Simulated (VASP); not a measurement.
## A VASP 6.6.1 single-point calculation on LuScO3

INCAR

```
BMIX = 0.0001
ISIF = 2
IBRION = -1
SIGMA = 0.02
LASPH = .TRUE.
ENCUT = 800
EDIFF = 1E-7
NSW = 0
LCHARG = .FALSE.
PREC = Accurate
LREAL = .FALSE.
ISMEAR = -1
GGA = PE
NELM = 61
LWAVE = .FALSE.
AMIX = 0.2
NBANDS = 27
```

KPOINTS

```
KPOINTS created by Atomic Simulation Environment
0
Gamma
6 6 6
0 0 0
```

POSCAR

```
Lu Sc O
 1.0000000000000000
     3.9061131007999998    0.0000000000000000    0.0000000000000000
     0.0000000000000000    3.9061131007999998    0.0000000000000000
     0.0000000000000000    0.0000000000000000    3.9892086330000001
 Lu  Sc  O
   1   1   3
Cartesian
  0.0000000000000000  0.0000000000000000  0.0000000000000000
  1.9530565503999997  1.9530565503999997  1.9946043165000000
  1.9530565503999997  1.9530565503999997  0.0000000000000000
  1.9530565503999997  0.0000000000000000  1.9946043165000000
  0.0000000000000000  1.9530565503999997  1.9946043165000000
```

The recommended PBE PAW datasets give the neutral cell 38 valence electrons.

Command

```
mpirun -np 1 vasp_std
```

**Question.** How does this run end, and what does it give?

**Answer.** It converged. Results: gap between bands v and c on the k mesh 2.34 eV; least direct gap on the k mesh 2.34 eV; pressure 8.3 GPa. Band v is the last that the valence electrons fill when counted band by band, and c is the next.

OSZICAR

```
N       E                     dE             d eps       ncg     rms          rms(c)
DAV:   1     0.512887830242E+03    0.51289E+03   -0.23189E+04  2977   0.233E+03
DAV:   2     0.257199288708E+02   -0.48717E+03   -0.47255E+03  3355   0.747E+02
DAV:   3    -0.461170190852E+02   -0.71837E+02   -0.68798E+02  3879   0.260E+02
DAV:   4    -0.490460122106E+02   -0.29290E+01   -0.29139E+01  3728   0.433E+01
DAV:   5    -0.491092156837E+02   -0.63203E-01   -0.63083E-01  3554   0.569E+00    0.263E+01
DAV:   6    -0.416668954619E+02    0.74423E+01   -0.12643E+01  3872   0.307E+01    0.188E+01
DAV:   7    -0.402962968467E+02    0.13706E+01   -0.78572E+00  4048   0.239E+01    0.138E+01
DAV:   8    -0.405736389933E+02   -0.27734E+00   -0.40119E+00  3960   0.144E+01    0.573E+00
DAV:   9    -0.402155187457E+02    0.35812E+00   -0.32494E+00  3928   0.164E+01    0.209E+00
DAV:  10    -0.401773896488E+02    0.38129E-01   -0.89645E-02  3712   0.367E+00    0.161E+00
DAV:  11    -0.401505533363E+02    0.26836E-01   -0.80273E-02  3840   0.294E+00    0.409E-01
DAV:  12    -0.401512168275E+02   -0.66349E-03   -0.41728E-03  3864   0.835E-01    0.482E-01
DAV:  13    -0.401494857097E+02    0.17311E-02   -0.61338E-03  3760   0.913E-01    0.724E-02
DAV:  14    -0.401495283648E+02   -0.42655E-04   -0.32239E-04  3522   0.147E-01    0.312E-02
DAV:  15    -0.401495222476E+02    0.61172E-05   -0.23751E-05  3706   0.743E-02    0.165E-02
DAV:  16    -0.401495228687E+02   -0.62113E-06   -0.56214E-06  3640   0.193E-02    0.496E-03
DAV:  17    -0.401495223043E+02    0.56448E-06   -0.12819E-06  3682   0.143E-02    0.157E-03
DAV:  18    -0.401495222998E+02    0.44683E-08   -0.64769E-08  1604   0.348E-03
   1 F= -.40149522E+02 E0= -.40149522E+02  d E =-.167949E-12
```

On sound settings PBE gives a gap of 2.34 eV on its mesh and a pressure of 8.3 GPa for the intended cell.

Cost: the VASP run behind this (5 atoms in its input) took 1.9 min of wall time on one MPI rank of Intel Xeon Platinum 8488C. The host was shared with other jobs, which can slow a run.
